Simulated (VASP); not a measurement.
```
Te
1.0
    2.19954    -3.78120     0.00000
    2.19954     3.78120     0.00000
    0.00000     0.00000     5.96971
Te
3
Direct
  0.00000   0.26300   0.66667
  0.73700   0.73700   0.00000
  0.27672   0.01372   0.33333
```

The base run (VASP): PBE GGA, plane waves, VASP's PBE PAW potentials (set 64). Settings: 400 eV cut-off, 5×5×4 Γ-centred mesh, Gaussian smearing of 0.050 eV, potentials Te.

One setting is varied; ΔE counts from the base run. The base run took about 20 core-seconds. Costs are core time on shared hosts, one run each; read them as rough ratios.

Pressures at a finite cut-off, here 400 eV, hold a Pulay part, which this task's highest cut-off puts under 0.2 GPa.

```
setting                            cost over the base run  electronic steps  ΔE (meV/atom)  pressure (GPa)
---------------------------------  ----------------------  ----------------  -------------  --------------
KPOINTS 2×2×2 Monkhorst-Pack mesh               about 1/5                12          -12.3            2.66
KPOINTS 3×3×2 Monkhorst-Pack mesh               about 1/3                12          -51.3            2.21
KPOINTS 5×5×4 Monkhorst-Pack mesh    within a factor of 2                12           -4.5            2.82
base run                                        reference                12            0.0            2.89
KPOINTS 7×7×6 Monkhorst-Pack mesh                       ?                12              ?               ?
```

Complete the blanks.

- KPOINTS 7×7×6 Monkhorst-Pack mesh, cost over the base run: about 3 times
- KPOINTS 7×7×6 Monkhorst-Pack mesh, ΔE (meV/atom): -2.0
- KPOINTS 7×7×6 Monkhorst-Pack mesh, pressure (GPa): 2.85

Left out are runs that failed, have no time on record or changed the cell.

The compound is Te in the trig structure. The cell was not relaxed at this level, it is distorted from the ideal structure.
